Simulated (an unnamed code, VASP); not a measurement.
# Pb in two plane-wave programs

Aim: how closely do two programs agree when they are given the same cell, functional and k mesh? The cell is taken from a series of runs on this material, whose earlier steps may have relaxed, scaled, displaced or heated it; both programs get it as it stands.

Method: plane waves, with VASP 6.6.1 beside it; PBEsol, in the unnamed code.

## (1) The starting structure

The cell holds 5 atoms: 5 Pb. Its edges and angles: a = 3.394 Å, b = 3.394 Å, c = 43.600 Å, α = 90.0°, β = 90.0°, γ = 90.0°. It derives from Pb. Vacuum lies along c.

Coordinates:

```
Pb
1.0
     2.40004    2.40004    0.00000
    -2.40004    2.40004    0.00000
     0.00000    0.00000   43.59998
Pb
5
Cartesian
  0.0000 0.0000 6.4259
  0.0000 2.4000 8.8446
  0.0000 0.0000 11.4500
  0.0000 2.4000 14.0554
  0.0000 0.0000 16.4741
```

## (2) VASP: zone-centre phonons, PBEsol

Second derivatives magnify differences that forces hide, and they need a tight electronic threshold.

Lines of VASP's logs that name or quote its potential files are left out.

The input, INCAR:

```
SYSTEM = Pb
PREC = Accurate
ENCUT = 500
EDIFF = 1E-08
NELM = 120
ISMEAR = 1
SIGMA = 0.2
LREAL = .FALSE.
ALGO = Normal
GGA = PS
NBANDS = 43
LORBIT = 11
LWAVE = .FALSE.
LCHARG = .FALSE.
ISIF = 2
IBRION = 8
LASPH = .TRUE.
GGA_COMPAT = .FALSE.
NELMDL = -8
KPAR = 2
```

The input, POSCAR:

```
Pb
1.0
    2.4000392175      2.4000392175      0.0000000000
   -2.4000392175      2.4000392175      0.0000000000
    0.0000000000      0.0000000000     43.5999812000
Pb
5
Direct
    0.0000000000      0.0000000000      0.1473828594
    0.5000000000      0.5000000000      0.2028571519
    0.0000000000      0.0000000000      0.2626147921
    0.5000000000      0.5000000000      0.3223724324
    0.0000000000      0.0000000000      0.3778467249
```

The input, KPOINTS:

```
Automatic mesh
0
Gamma
12 12 1
0 0 0
```

PAW data sets: Pb_d (PBE family, release 64).

The run is started by

```
$ mpirun -np 2 vasp_std
```

Numbers of over 12 decimals in the logs are rounded to 6 here.

Log:

```text
[banner, memory and clock lines left out]
running    2 mpi-ranks, on    1 nodes
 distrk:  each k-point on    1 cores,    2 groups
 distr:  one band on    1 cores,    1 groups

 POSCAR found type information on POSCAR Pb
 POSCAR found :  1 types and       5 ions
|                                                                             |
|               ----> ADVICE to this user running VASP <----                  |
|                                                                             |
|     You enforced a specific xc type in the INCAR file but a different       |
|     [... a line on the potential file left out ...]
|     I HOPE YOU KNOW WHAT YOU ARE DOING!                                     |
|                                                                             |

 LDA part: xc-table for (Slater+PW92), standard interpolation
 POSCAR, INCAR and KPOINTS ok, starting setup
 FFT: planning ... GRIDC
 FFT: planning ... GRID_SOFT
 FFT: planning ... GRID
 WAVECAR not read
 entering main loop
       N       E                     dE             d eps       ncg     rms          rms(c)
DAV:   1     0.752608577348E+03    0.75261E+03   -0.30647E+04  2776   0.135E+03
DAV:   2     0.493521034430E+02   -0.70326E+03   -0.69531E+03  2616   0.408E+02
DAV:   3    -0.164778749250E+02   -0.65830E+02   -0.65366E+02  2825   0.179E+02
DAV:   4    -0.194712032391E+02   -0.29933E+01   -0.29898E+01  2967   0.491E+01
DAV:   5    -0.195808607997E+02   -0.10966E+00   -0.10965E+00  3156   0.803E+00
DAV:   6    -0.195850283582E+02   -0.41676E-02   -0.41675E-02  3466   0.179E+00
DAV:   7    -0.195851415006E+02   -0.11314E-03   -0.11314E-03  3813   0.194E-01
DAV:   8    -0.195851437175E+02   -0.22168E-05   -0.22164E-05  3706   0.266E-02    0.150E+00
DAV:   9    -0.194306873394E+02    0.15446E+00   -0.56695E-01  3340   0.103E+01    0.894E-01
DAV:  10    -0.194012400690E+02    0.29447E-01   -0.34769E-01  3086   0.784E+00    0.445E-01
DAV:  11    -0.193858370708E+02    0.15403E-01   -0.14308E-01  3037   0.462E+00    0.258E-01
DAV:  12    -0.193847903561E+02    0.10467E-02   -0.18455E-02  2895   0.185E+00    0.154E-01
DAV:  13    -0.193833610619E+02    0.14293E-02   -0.51013E-03  2849   0.755E-01    0.836E-02
DAV:  14    -0.193828431543E+02    0.51791E-03   -0.15346E-03  2977   0.360E-01    0.424E-02
[...]
DAV:  25    -0.193837241976E+02   -0.49241E-05   -0.15644E-07  1835   0.297E-03    0.319E-04
DAV:  26    -0.193837260289E+02   -0.18313E-05   -0.68018E-08  2467   0.203E-03    0.182E-04
DAV:  27    -0.193837266408E+02   -0.61192E-06   -0.10877E-08  1775   0.163E-03    0.117E-04
DAV:  28    -0.193837269255E+02   -0.28465E-06    0.65500E-10  1685   0.597E-04    0.347E-05
DAV:  29    -0.193837270146E+02   -0.89096E-07    0.52493E-09  1729   0.510E-04    0.228E-05
DAV:  30    -0.193837270570E+02   -0.42388E-07    0.59688E-09  1573   0.191E-04    0.986E-06
DAV:  31    -0.193837270747E+02   -0.17777E-07    0.63146E-09  1613   0.127E-04    0.760E-06
DAV:  32    -0.193837270786E+02   -0.38872E-08    0.64696E-09  1560   0.110E-04
   1 F= -.19383727E+02 E0= -.19385279E+02  d E =0.465661E-02
 Linear response reoptimize wavefunctions to high precision
DAV:   1    -0.193837270803E+02   -0.17062E-08    0.65028E-09  1469   0.540E-05
DAV:   2    -0.193837270803E+02   -0.14552E-10    0.65176E-09  1525   0.287E-05
DAV:   3    -0.193837270803E+02    0.29104E-10    0.64990E-09  1437   0.184E-05
 Linear response DOF=           6
 Linear response progress:
  Degree of freedom:   1/  6
       N       E                     dE             d eps       ncg     rms          rms(c)
RMM:   1    -0.321023537607E+00   -0.32102E+00   -0.20964E-01  5422   0.350E+00
RMM:   2    -0.323084427309E+00   -0.20609E-02   -0.11422E-02  5832   0.724E-01    0.224E-02
RMM:   3    -0.323210420231E+00   -0.12599E-03   -0.15766E-03  6150   0.226E-01    0.134E-02
RMM:   4    -0.323071957196E+00    0.13846E-03   -0.13623E-04  5959   0.708E-02    0.535E-03
RMM:   5    -0.323054073434E+00    0.17884E-04   -0.24579E-05  6292   0.259E-02    0.485E-03
RMM:   6    -0.323046722573E+00    0.73509E-05   -0.28526E-06  6228   0.880E-03    0.250E-03
RMM:   7    -0.323032847186E+00    0.13875E-04   -0.79285E-07  6144   0.404E-03    0.351E-04
RMM:   8    -0.323028614147E+00    0.42330E-05   -0.50759E-08  6271   0.164E-03    0.169E-04
RMM:   9    -0.323027298337E+00    0.13158E-05   -0.11656E-07  6357   0.715E-04    0.957E-05
RMM:  10    -0.323026123866E+00    0.11745E-05   -0.33895E-08  6356   0.339E-04    0.241E-05
RMM:  11    -0.323026565802E+00   -0.44194E-06   -0.94054E-08  6417   0.169E-04    0.137E-05
RMM:  12    -0.323026633839E+00   -0.68036E-07   -0.55983E-08  6506   0.882E-05    0.808E-06
RMM:  13    -0.323026763263E+00   -0.12942E-06   -0.45748E-08  6524   0.497E-05    0.257E-06
RMM:  14    -0.323026800614E+00   -0.37350E-07   -0.30132E-08  6490   0.306E-05    0.755E-07
RMM:  15    -0.323026820229E+00   -0.19616E-07   -0.21723E-08  6174   0.212E-05    0.315E-07
RMM:  16    -0.323026826451E+00   -0.62214E-08   -0.19262E-08  5088   0.168E-05    0.142E-07
 first order change of Fermi-energy  -0.69994E-05
 force on displaced ion       1 direction 1 :  -0.602   0.000   0.001
 Linear response progress:
  Degree of freedom:   2/  6
       N       E                     dE             d eps       ncg     rms          rms(c)
[...]
RMM:   1    -0.320955544794E+00   -0.32096E+00   -0.19741E-01  5384   0.354E+00
RMM:   2    -0.323085383763E+00   -0.21298E-02   -0.13086E-02  5846   0.775E-01    0.235E-02
RMM:   3    -0.323280678092E+00   -0.19529E-03   -0.18599E-03  6159   0.244E-01    0.132E-02
RMM:   4    -0.323163149058E+00    0.11753E-03   -0.15962E-04  6101   0.761E-02    0.544E-03
RMM:   5    -0.323147083699E+00    0.16065E-04   -0.23421E-05  6370   0.259E-02    0.402E-03
RMM:   6    -0.323141269832E+00    0.58139E-05   -0.28028E-06  6290   0.928E-03    0.256E-03
RMM:   7    -0.323128624505E+00    0.12645E-04   -0.13441E-06  6272   0.425E-03    0.414E-04
RMM:   8    -0.323124204766E+00    0.44197E-05   -0.48675E-07  6422   0.161E-03    0.192E-04
RMM:   9    -0.323121391695E+00    0.28131E-05   -0.24686E-07  6289   0.659E-04    0.467E-05
RMM:  10    -0.323120778338E+00    0.61336E-06   -0.16176E-07  6443   0.288E-04    0.200E-05
RMM:  11    -0.323120774113E+00    0.42246E-08   -0.90010E-08  6248   0.141E-04    0.146E-05
 first order change of Fermi-energy   0.52990E-03
 force on displaced ion       2 direction 1 :  -0.867   0.000  -0.002
 Linear response progress:
  Degree of freedom:   4/  6
       N       E                     dE             d eps       ncg     rms          rms(c)
RMM:   1    -0.381550200994E+00   -0.38155E+00   -0.18467E-01  3495   0.361E+00
RMM:   2    -0.383074095313E+00   -0.15239E-02   -0.16367E-02  3793   0.894E-01    0.332E-02
RMM:   3    -0.383518212196E+00   -0.44412E-03   -0.27332E-03  4031   0.283E-01    0.265E-02
RMM:   4    -0.383413555315E+00    0.10466E-03   -0.26971E-04  4082   0.953E-02    0.184E-02
RMM:   5    -0.383311250381E+00    0.10230E-03   -0.44105E-05  4024   0.366E-02    0.794E-03
RMM:   6    -0.383276676251E+00    0.34574E-04   -0.80320E-06  4112   0.149E-02    0.374E-03
RMM:   7    -0.383256242555E+00    0.20434E-04   -0.21231E-06  3975   0.749E-03    0.108E-03
RMM:   8    -0.383254675824E+00    0.15667E-05   -0.41976E-07  4152   0.298E-03    0.408E-04
RMM:   9    -0.383252488927E+00    0.21869E-05   -0.10761E-07  3789   0.127E-03    0.125E-04
RMM:  10    -0.383251098262E+00    0.13907E-05   -0.21128E-08  3815   0.632E-04    0.606E-05
RMM:  11    -0.383250566571E+00    0.53169E-06   -0.13989E-08  3834   0.298E-04    0.281E-05
RMM:  12    -0.383250811224E+00   -0.24465E-06   -0.13935E-08  4046   0.148E-04    0.182E-05
RMM:  13    -0.383250891862E+00   -0.80639E-07   -0.18174E-08  4131   0.923E-05    0.101E-05
RMM:  14    -0.383250900252E+00   -0.83892E-08   -0.99959E-09  4254   0.558E-05    0.691E-06
 first order change of Fermi-energy   0.15155E+00
 force on displaced ion       2 direction 3 :  -0.000  -0.000  -3.454
 Linear response progress:
  Degree of freedom:   5/  6
       N       E                     dE             d eps       ncg     rms          rms(c)
RMM:   1    -0.320987649633E+00   -0.32099E+00   -0.20303E-01  5390   0.316E+00
RMM:   2    -0.323041684830E+00   -0.20540E-02   -0.12185E-02  5740   0.678E-01    0.208E-02
RMM:   3    -0.323203781416E+00   -0.16210E-03   -0.17482E-03  6116   0.215E-01    0.119E-02
RMM:   4    -0.323085379553E+00    0.11840E-03   -0.15777E-04  5968   0.672E-02    0.522E-03
RMM:   5    -0.323064335233E+00    0.21044E-04   -0.21552E-05  6170   0.227E-02    0.278E-03
RMM:   6    -0.323039857967E+00    0.24477E-04   -0.35964E-06  6024   0.868E-03    0.413E-04
RMM:   7    -0.323038672684E+00    0.11853E-05   -0.14502E-06  6060   0.322E-03    0.304E-04
RMM:   8    -0.323035501123E+00    0.31716E-05   -0.25430E-07  6323   0.137E-03    0.921E-05
RMM:   9    -0.323034587224E+00    0.91390E-06   -0.86962E-08  6329   0.597E-04    0.513E-05
RMM:  10    -0.323034057567E+00    0.52966E-06   -0.97075E-09  6236   0.282E-04    0.101E-05
RMM:  11    -0.323034062209E+00   -0.46416E-08    0.14049E-07  6511   0.131E-04    0.674E-06
RMM:  12    -0.323034178006E+00   -0.11580E-06    0.12821E-07  6325   0.646E-05    0.287E-06
RMM:  13    -0.323034238531E+00   -0.60525E-07    0.13409E-07  6392   0.341E-05    0.168E-06
RMM:  14    -0.323034239153E+00   -0.62185E-09    0.11979E-07  5398   0.195E-05    0.147E-06
RMM:  15    -0.323034250280E+00   -0.11127E-07    0.12796E-07  5214   0.126E-05    0.789E-07
RMM:  16    -0.323034268542E+00   -0.18262E-07    0.11611E-07  5342   0.935E-06    0.190E-07
RMM:  17    -0.323034268226E+00    0.31591E-09    0.11470E-07  4084   0.722E-06    0.173E-07
RMM:  18    -0.323034275130E+00   -0.69042E-08    0.10218E-07  4114   0.635E-06    0.261E-07
RMM:  19    -0.323034272842E+00    0.22877E-08    0.10249E-07  3598   0.577E-06    0.772E-08
 first order change of Fermi-energy  -0.97923E-04
 force on displaced ion       3 direction 1 :  -0.769   0.000   0.000
 Linear response progress:
  Degree of freedom:   6/  6
       N       E                     dE             d eps       ncg     rms          rms(c)
RMM:   1    -0.381504301768E+00   -0.38150E+00   -0.18443E-01  3510   0.329E+00
RMM:   2    -0.382813136139E+00   -0.13088E-02   -0.15405E-02  3601   0.819E-01    0.287E-02
RMM:   3    -0.383250799629E+00   -0.43766E-03   -0.27374E-03  4008   0.273E-01    0.159E-02
RMM:   4    -0.383269844980E+00   -0.19045E-04   -0.22597E-04  3953   0.868E-02    0.178E-02
RMM:   5    -0.383171803751E+00    0.98041E-04   -0.41012E-05  4033   0.324E-02    0.618E-03
RMM:   6    -0.383130889388E+00    0.40914E-04   -0.78924E-06  3913   0.132E-02    0.128E-03
RMM:   7    -0.383128192469E+00    0.26969E-05   -0.13201E-06  4013   0.478E-03    0.686E-04
RMM:   8    -0.383124532529E+00    0.36599E-05   -0.32240E-07  3970   0.204E-03    0.209E-04
RMM:   9    -0.383122910662E+00    0.16219E-05   -0.28553E-08  3607   0.980E-04    0.108E-04
RMM:  10    -0.383122086173E+00    0.82449E-06   -0.46832E-08  4073   0.437E-04    0.662E-05
RMM:  11    -0.383121957263E+00    0.12891E-06   -0.42936E-08  4120   0.230E-04    0.346E-05
RMM:  12    -0.383122227172E+00   -0.26991E-06   -0.25224E-08  4209   0.113E-04    0.208E-05
RMM:  13    -0.383122374282E+00   -0.14711E-06   -0.31257E-08  3999   0.890E-05    0.109E-05
RMM:  14    -0.383122354414E+00    0.19868E-07   -0.24042E-08  4304   0.447E-05    0.818E-06
RMM:  15    -0.383122311719E+00    0.42695E-07   -0.11073E-08  4178   0.402E-05    0.407E-06
RMM:  16    -0.383122294740E+00    0.16979E-07   -0.64247E-09  4275   0.294E-05    0.239E-06
RMM:  17    -0.383122295925E+00   -0.11856E-08   -0.37536E-09  3907   0.163E-05    0.960E-07
 first order change of Fermi-energy   0.13059E-03
 force on displaced ion       3 direction 3 :  -0.000  -0.000  -2.612
 Linear response finished
```

[end of part 1 of 2]

[Lines on the potential files, build, host, timing and source positions are cut from VASP's logs without a mark.]

[Logs are printed without paths, hosts, clocks, repeated set-up lines and the standing remarks that a program may print on its own settings, such as how far it seeks lower states.]

[Hosts, paths, dates, database ids (printed as entryN), source tags and the programs' standing remarks are cut or masked in the printed files.]

[VASP runs that did not converge can be left out without a line of their own.]
